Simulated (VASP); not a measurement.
# LuHg (Pm-3m) in VASP: single point with PBEsol

Aim: the single point of LuHg with PBEsol.

All numbers are computed with VASP 6.6.1; they aren't measurements. Logs are shortened: lines on timing, memory, paths and dates and some standing lists are left out, and cuts for length are marked.

**1. The cell of the first run**

It takes space group Pm-3m (No. 221, cubic). Conventional cell: a = 3.591 Å, b = 3.591 Å, c = 3.591 Å, α = 90.00°, β = 90.00°, γ = 90.00°. Within 4.1 Å of Lu (site symmetry m-3m) lie 8 Hg at 3.11 Å and 6 Lu at 3.59 Å. Within 4.1 Å of Hg (site symmetry m-3m) lie 8 Lu at 3.11 Å and 6 Hg at 3.59 Å.

**2. Single point, PBEsol**

Contents of INCAR:

```
SYSTEM = LuHg
ALGO = Fast
EDIFF = 1E-6
ENCUT = 520
GGA = PS
ISIF = 2
ISMEAR = 0
LASPH = .True.
LCHARG = .False.
LREAL = .False.
LWAVE = .False.
NBANDS = 26
NELM = 100
PREC = Accurate
SIGMA = 0.05
```

Contents of KPOINTS:

```
k-points
0
Gamma
  10 10 10
  0 0 0
```

Contents of POSCAR:

```
LuHg
1.0
    3.5907054496      0.0000000000      0.0000000000
    0.0000000000      3.5907054496      0.0000000000
    0.0000000000      0.0000000000      3.5907054496
Lu Hg
1 1
Direct
    0.0000000000      0.0000000000      0.0000000000
    0.5000000000      0.5000000000      0.5000000000
```

Potentials or basis: VASP PAW PBE potentials, release 64 (Lu, Hg).

On the command line:

```bash
> cat potpaw_PBE.64/Lu/POTCAR potpaw_PBE.64/Hg/POTCAR > POTCAR
> mpirun -np 1 vasp_std > vasp.out
```

OUTCAR:

```text
SYSTEM = LuHg
   EDIFF = 1E-6
   ENCUT = 520
   GGA = PS
   ISIF = 2
   ISMEAR = 0
   LASPH = .True.
   LREAL = .False.
   NELM = 100
   PREC = Accurate

 ion  position               nearest neighbor table
   1  0.000  0.000  0.000-   2 3.11   2 3.11   2 3.11   2 3.11   2 3.11   2 3.11   2 3.11   2 3.11

   2  0.500  0.500  0.500-   1 3.11   1 3.11   1 3.11   1 3.11   1 3.11   1 3.11   1 3.11   1 3.11

  LATTYP: Found a simple cubic cell.
 ALAT       =     3.5907054496

  Lattice vectors:

 A1 = (   3.5907054496,   0.0000000000,   0.0000000000)
 A2 = (   0.0000000000,   3.5907054496,   0.0000000000)
 A3 = (   0.0000000000,   0.0000000000,   3.5907054496)

Analysis of symmetry for initial positions (statically):
=====================================================================
 Subroutine PRICEL returns:
 Original cell was already a primitive cell.

 Routine SETGRP: Setting up the symmetry group for a
 simple cubic supercell.

 Subroutine GETGRP returns: Found 48 space group operations
 (whereof 48 operations were pure point group operations)
 out of a pool of 48 trial point group operations.

The static configuration has the point symmetry O_h .

Analysis of symmetry for dynamics (positions and initial velocities):
=====================================================================
 Subroutine PRICEL returns:
 Original cell was already a primitive cell.

 Routine SETGRP: Setting up the symmetry group for a
 simple cubic supercell.

 Subroutine GETGRP returns: Found 48 space group operations
 (whereof 48 operations were pure point group operations)
 out of a pool of 48 trial point group operations.

The dynamic configuration has the point symmetry O_h .

 Subroutine INISYM returns: Found 48 space group operations
 (whereof 48 operations are pure point group operations),
 and found     1 'primitive' translations

----------------------------------------------------------------------------------------

                                     Primitive cell

  volume of cell :      46.2956

  direct lattice vectors                    reciprocal lattice vectors
     3.590705450  0.000000000  0.000000000     0.278496806  0.000000000  0.000000000
     0.000000000  3.590705450  0.000000000     0.000000000  0.278496806  0.000000000
     0.000000000  0.000000000  3.590705450     0.000000000  0.000000000  0.278496806

  length of vectors
     3.590705450  3.590705450  3.590705450     0.278496806  0.278496806  0.278496806

  position of ions in fractional coordinates (direct lattice)
     0.000000000  0.000000000  0.000000000
     0.500000000  0.500000000  0.500000000

  ion indices of the primitive-cell ions
   primitive index   ion index
                 1           1
                 2           2

----------------------------------------------------------------------------------------

 KPOINTS: k-points

Automatic generation of k-mesh.
 Grid dimensions read from file:
 generate k-points for:   10   10   10

 Generating k-lattice:

  Cartesian coordinates                     Fractional coordinates (reciprocal lattice)
     0.027849681  0.000000000  0.000000000     0.100000000  0.000000000  0.000000000
     0.000000000  0.027849681  0.000000000     0.000000000  0.100000000  0.000000000
     0.000000000  0.000000000  0.027849681     0.000000000  0.000000000  0.100000000

  Length of vectors
     0.027849681  0.027849681  0.027849681

  Shift w.r.t. Gamma in fractional coordinates (k-lattice)
     0.000000000  0.000000000  0.000000000

 Subroutine IBZKPT returns following result:
 ===========================================

 Found     56 irreducible k-points:

 Following reciprocal coordinates:
            Coordinates               Weight
  0.000000  0.000000  0.000000      1.000000
  0.100000  0.000000  0.000000      6.000000
  0.200000  0.000000  0.000000      6.000000
  0.300000  0.000000  0.000000      6.000000
  0.400000  0.000000  0.000000      6.000000
  0.500000  0.000000  0.000000      3.000000
[... 16 lines left out ...]
  0.200000  0.100000  0.100000     24.000000
  0.300000  0.100000  0.100000     24.000000
 [... further k-points ...]
   k-points           NKPTS =     56   k-points in BZ     NKDIM =     56   number of bands    NBANDS=     26
   number of dos      NEDOS =    301   number of ions     NIONS =      2
   total plane-waves  NPLWV =  21952
   dimension x,y,z NGX =    28 NGY =   28 NGZ =   28
   dimension x,y,z NGXF=    56 NGYF=   56 NGZF=   56
   ions per type =               1   1
   NGX,Y,Z   is equivalent  to a cutoff of  12.96, 12.96, 12.96 a.u.
   NGXF,Y,Z  is equivalent  to a cutoff of  25.93, 25.93, 25.93 a.u.
 SYSTEM =  LuHg
   PREC   = accura    normal or accurate (medium, high low for compatibility)
   ISTART =      0    job   : 0-new  1-cont  2-samecut
   ICHARG =      2    charge: 1-file 2-atom 10-const
   ISPIN  =      1    spin polarized calculation?
   LNONCOLLINEAR =      F non collinear calculations
   LSORBIT =      F    spin-orbit coupling
   LASPH  =      T    aspherical Exc in radial PAW
   ENCUT  =  520.0 eV  38.22 Ry    6.18 a.u.   6.68  6.68  6.68*2*pi/ulx,y,z
   NELM   =    100;   NELMIN=  2; NELMDL= -5     # of ELM steps
   EDIFF  = 0.1E-05   stopping-criterion for ELM
   LREAL  =      F    real-space projection
   EDIFFG = 0.1E-04   stopping-criterion for IOM
   NSW    =      0    number of steps for IOM
   IBRION =     -1    ionic relax: 0-MD 1-quasi-New 2-CG
   NFREE  =      0    steps in history (QN), initial steepest desc. (CG)
   ISIF   =      2    stress and relaxation
   ISYM   =      2    0-nonsym 1-usesym 2-fastsym
   POTIM  = 0.5000    time-step for ionic-motion
   TEBEG  =    0.0;   TEEND  =   0.0 temperature during run
   PSTRESS=    0.0 pullay stress
   NELECT =      37.0000    total number of electrons
   NUPDOWN=      -1.0000    fix difference up-down
   EMIN   =  10.00;   EMAX   =-10.00  energy-range for DOS
   EFERMI =   0.00;   METHOD = LEGACY
   ISMEAR =     0;   SIGMA  =   0.05  broadening in eV -4-tet -1-fermi 0-gaus
   EFERMI_NEDOS =   21; number of points for ismear=-14 and -15
   IALGO  =     68    algorithm
   IMIX   =      4    mixing-type and parameters
     AMIX     =   0.40;   BMIX     =  1.00
     AMIX_MAG =   1.60;   BMIX_MAG =  1.00
  volume/ion in A,a.u.               =      23.15       156.21
  Fermi-wavevector in a.u.,A,eV,Ry     =   1.519249  2.870964 31.403845  2.308118
  Thomas-Fermi vector in A             =   2.628260
   LORBIT       =      0    0 simple, 1 ext, 2 COOP (PROOUT), +10 PAW based schemes
   GGA     = PS    functional components
   LHFCALC =     F    Hartree Fock is set to
   AEXX    =    0.0000 exact exchange contribution
   IVDW    =     0    specifies the selected vdW correction
   LEPSILON=     F    determine dielectric tensor
   LRPA    =     F    only Hartree local field effects (RPA)
 non-spin polarized calculation
 RMM-DIIS sequential band-by-band and
 Gauss-broadening in eV      SIGMA  =   0.05
  energy-cutoff  :      520.00
  volume of cell :       46.30
 maximum number of plane-waves:      1267
 NGX is ok and might be reduce to    28
   NGX = 13   NGY = 13   NGZ = 13

 number of electron      37.0000010 magnetization

 Free energy of the ion-electron system (eV)
  ---------------------------------------------------
  ext. energy  EPLUGINS =         0.00000000
  ---------------------------------------------------
  free energy    TOTEN  =        -6.59120419 eV

  energy without entropy =       -6.58882937  energy(sigma->0) =       -6.59001678

 E-fermi :   3.6219     XC(G=0): -11.5976

 val. band max:        3.6152173007   @ k =   0.2000   0.2000   0.1000
 cond. band min:       3.6503724868   @ k =   0.2000   0.2000   0.2000
 fundamental gap:      0.0351551861
 Fermi energy:         3.6219094170

 k-point     1 :       0.0000    0.0000    0.0000
  band No.  band energies     occupation
      1     -53.2558      2.00000
      2     -23.8378      2.00000
      3     -23.8378      2.00000
      4     -23.8378      2.00000
      5      -5.3366      2.00000
      6      -4.4814      2.00000
[... 18 lines left out ...]
     25       8.1474      0.00000
     26      10.9022      0.00000

 k-point     2 :       0.1000    0.0000    0.0000
  band No.  band energies     occupation
      1     -53.2552      2.00000
      2     -23.8570      2.00000
      3     -23.8365      2.00000
      4     -23.8365      2.00000
      5      -5.1814      2.00000
      6      -4.4662      2.00000
[... 18 lines left out ...]
     25       9.3473      0.00000
     26      11.8430      0.00000

 k-point     3 :       0.2000    0.0000    0.0000
  band No.  band energies     occupation
      1     -53.2537      2.00000
      2     -23.9069      2.00000
      3     -23.8332      2.00000
      4     -23.8332      2.00000
      5      -4.7603      2.00000
      6      -4.4260      2.00000
[... 18 lines left out ...]
     25      10.6989      0.00000
     26      13.0999      0.00000

 k-point     4 :       0.3000    0.0000    0.0000
  band No.  band energies     occupation
      1     -53.2519      2.00000
      2     -23.9677      2.00000
      3     -23.8290      2.00000
      4     -23.8290      2.00000
      5      -4.3756      2.00000
      6      -4.3545      2.00000
[... 18 lines left out ...]
     25      12.1512      0.00000
     26      13.6686      0.00000
[... 496 lines left out ...]
      1     -53.2541      2.00000
      2     -23.8571      2.00000
      3     -23.8525      2.00000
      4     -23.8525      2.00000
      5      -4.8892      2.00000
      6      -4.3748      2.00000
[... 18 lines left out ...]
     25       9.3383      0.00000
     26      13.7294      0.00000

 k-point    23 :       0.2000    0.1000    0.1000
  band No.  band energies     occupation
      1     -53.2526      2.00000
      2     -23.9033      2.00000
      3     -23.8510      2.00000
      4     -23.8491      2.00000
      5      -4.5302      2.00000
      6      -4.3408      2.00000
[... 18 lines left out ...]
     25      10.6730      0.00000
     26      15.1900      0.00000

 k-point    24 :       0.3000    0.1000    0.1000
  band No.  band energies     occupation
      1     -53.2508      2.00000
      2     -23.9630      2.00000
      3     -23.8457      2.00000
      4     -23.8449      2.00000
      5      -4.2981      2.00000
      6      -4.2595      2.00000
[... 18 lines left out ...]
     25      12.0141      0.00000
     26      14.5578      0.00000

 [... further k-points ...]

------------------------ aborting loop because EDIFF is reached ----------------------------------------

  FORCE on cell =-STRESS in cart. coord.  units (eV):
  Direction    XX          YY          ZZ          XY          YZ          ZX
  --------------------------------------------------------------------------------------
  -------------------------------------------------------------------------------------
  Total        0.0278794      0.0278794      0.0278794      0.0000000      0.0000000     -0.0000000
  in kB        0.9648403      0.9648403      0.9648403      0.0000000      0.0000000     -0.0000000
  external PRESSURE =       0.9648403 kB  Pullay stress =       0.0000000 kB

 VOLUME and BASIS-vectors are now :
 -----------------------------------------------------------------------------
  energy-cutoff  :      520.00
  volume of cell :       46.30
      direct lattice vectors                 reciprocal lattice vectors
     3.590705450  0.000000000  0.000000000     0.278496806  0.000000000  0.000000000
     0.000000000  3.590705450  0.000000000     0.000000000  0.278496806  0.000000000
     0.000000000  0.000000000  3.590705450     0.000000000  0.000000000  0.278496806

 POSITION                                       TOTAL-FORCE (eV/Angst)
 -----------------------------------------------------------------------------------
      0.00000      0.00000      0.00000         0.000000      0.000000      0.000000
      1.79535      1.79535      1.79535         0.000000      0.000000      0.000000
 -----------------------------------------------------------------------------------
    total drift:                               -0.000000      0.000000      0.000000

  FREE ENERGIE OF THE ION-ELECTRON SYSTEM (eV)
  ---------------------------------------------------
  free  energy   TOTEN  =        -6.5912041949 eV

  energy  without entropy=       -6.5888293711  energy(sigma->0) =       -6.59001678
```

Wall time 1.8 min (1 thread of Intel Xeon Platinum 8488C (Sapphire Rapids), shared host); peak memory 0.21 GiB.

Results:

```
Free energy : -6.5912 eV
Pressure    : 0.1 GPa
```

Caveat: the PAW data sets were made with another functional, which shifts forces and pressure a little; spin-orbit coupling is left out, which moves the levels of the heavy elements.
